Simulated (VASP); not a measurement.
Computed with PBE GGA, VASP's PBE PAW potentials (set 64) (plane waves; VASP).

A VASP calculation is set up with these files.

File POSCAR:
```
Be2C
1
    0.0000000000     2.2078159570     2.1645254480
    2.2078159570     0.0000000000     2.1645254480
    2.2078159570     2.2078159570     0.0000000000
Be C
2 1
Direct
  0.2500000000   0.2500000000   0.2500000000
  0.7500000000   0.7500000000   0.7500000000
  0.0000000000   0.0000000000   0.0000000000
```

INCAR:
```
SYSTEM = Be2C
PREC = Accurate
ENCUT = 600
EDIFF = 1E-7
NELM = 100
ALGO = Normal
LREAL = .FALSE.
LASPH = .TRUE.
ISMEAR = 0
SIGMA = 0.05
GGA = PE
LWAVE = .FALSE.
LCHARG = .FALSE.
ISIF = 2
IBRION = 2
NSW = 30
EDIFFG = -0.01
```

### KPOINTS
```
Automatic mesh
0
Gamma
8 8 8
0 0 0
```

POTCAR, in this order: Be C (PBE.64 set). Program: vasp_std.

Output

File OSZICAR:
```
       N       E                     dE             d eps       ncg     rms          rms(c)
DAV:   1     0.757046542104E+01    0.75705E+01   -0.43927E+03   944   0.101E+03
DAV:   2    -0.180426955352E+02   -0.25613E+02   -0.24249E+02  1488   0.136E+02
DAV:   3    -0.184878331956E+02   -0.44514E+00   -0.44514E+00  1216   0.188E+01
DAV:   4    -0.184894800398E+02   -0.16468E-02   -0.16468E-02  1496   0.124E+00
DAV:   5    -0.184894811532E+02   -0.11134E-05   -0.11134E-05  1240   0.210E-02    0.522E+00
DAV:   6    -0.174860171251E+02    0.10035E+01   -0.42019E+00  1024   0.114E+01    0.204E+00
DAV:   7    -0.174380814016E+02    0.47936E-01   -0.13093E-01  1280   0.302E+00    0.121E+00
DAV:   8    -0.174293192706E+02    0.87621E-02   -0.95984E-03   976   0.147E+00    0.149E-01
DAV:   9    -0.174293552056E+02   -0.35935E-04   -0.61824E-05  1640   0.778E-02    0.117E-01
DAV:  10    -0.174294037606E+02   -0.48555E-04   -0.16240E-04  1080   0.107E-01    0.135E-02
DAV:  11    -0.174293988584E+02    0.49022E-05   -0.39424E-05  1144   0.356E-02    0.232E-03
DAV:  12    -0.174293989291E+02   -0.70743E-07   -0.83020E-07  1088   0.992E-03
   1 F= -.17429399E+02 E0= -.17429399E+02  d E =-.174294E+02
```

**OUTCAR**
```
------------------------ aborting loop because EDIFF is reached ----------------------------------------
  FORCE on cell =-STRESS in cart. coord.  units (eV):
  Direction    XX          YY          ZZ          XY          YZ          ZX
  --------------------------------------------------------------------------------------
  Total       -1.4113457     -1.4113457     -0.0507966      0.0000000      0.0000000      0.0000000
  in kB     -107.1582336   -107.1582336     -3.8567985      0.0000000      0.0000000      0.0000000
  external PRESSURE =     -72.7244219 kB  Pullay stress =       0.0000000 kB
  volume of cell :       21.10
      direct lattice vectors                 reciprocal lattice vectors
     0.000000000  2.207815957  2.164525448    -0.226468152  0.226468152  0.230997515
     2.207815957  0.000000000  2.164525448     0.226468152 -0.226468152  0.230997515
     2.207815957  2.207815957  0.000000000     0.226468152  0.226468152 -0.230997515
  FREE ENERGIE OF THE ION-ELECTRON SYSTEM (eV)
  ---------------------------------------------------
  free  energy   TOTEN  =       -17.4293989291 eV

  energy  without entropy=      -17.4293989291  energy(sigma->0) =      -17.42939893

 reached required accuracy - stopping structural energy minimisation
```
(Selected blocks of OUTCAR.)

OUTCAR:
```
 val. band max:        7.4561646070   @ k =   0.0000   0.0000   0.0000

 cond. band min:       8.3174442127   @ k =   0.5000   0.5000   0.0000


 Fermi energy:         7.6635373425

 k-point     1 :       0.0000    0.0000    0.0000
  band No.  band energies     occupation
      1      -7.4017      2.00000
      2       7.2986      2.00000
      3       7.2986      2.00000
      4       7.4562      2.00000
      5      11.2139      0.00000
      6      11.5042      0.00000
      7      11.5042      0.00000
      8      13.6685      0.00000

 k-point     2 :       0.1250    0.0000    0.0000
  band No.  band energies     occupation
      1      -7.1583      2.00000
      2       5.5189      2.00000
      3       6.8646      2.00000
      4       6.9884      2.00000
      5      11.8988      0.00000
      6      12.0999      0.00000
      7      12.4502      0.00000
      8      14.3261      0.00000

 k-point     3 :       0.2500    0.0000    0.0000
  band No.  band energies     occupation
      1      -6.4470      2.00000
      2       2.6438      2.00000
      3       6.1442      2.00000
      4       6.3116      2.00000
      5      12.6567      0.00000
      6      12.6967      0.00000
      7      13.2859      0.00000
      8      15.6993      0.00000

 k-point     4 :       0.3750    0.0000    0.0000
  band No.  band energies     occupation
      1      -5.3802      2.00000
      2       0.1222      2.00000
      3       5.6402      2.00000
      4       5.8530      2.00000
      5      12.4044      0.00000
      6      12.5410      0.00000
      7      13.7966      0.00000
      8      16.6094      0.00000

 k-point     5 :       0.5000    0.0000    0.0000
  band No.  band energies     occupation
      1      -4.6315      2.00000
      2      -1.1285      2.00000
      3       5.4680      2.00000
      4       5.6994      2.00000
      5      12.1674      0.00000
      6      12.3407      0.00000
      7      13.9994      0.00000
...
```

The compound is Be2C in the antifluorite structure. This cell was strained or had an atom moved on purpose.
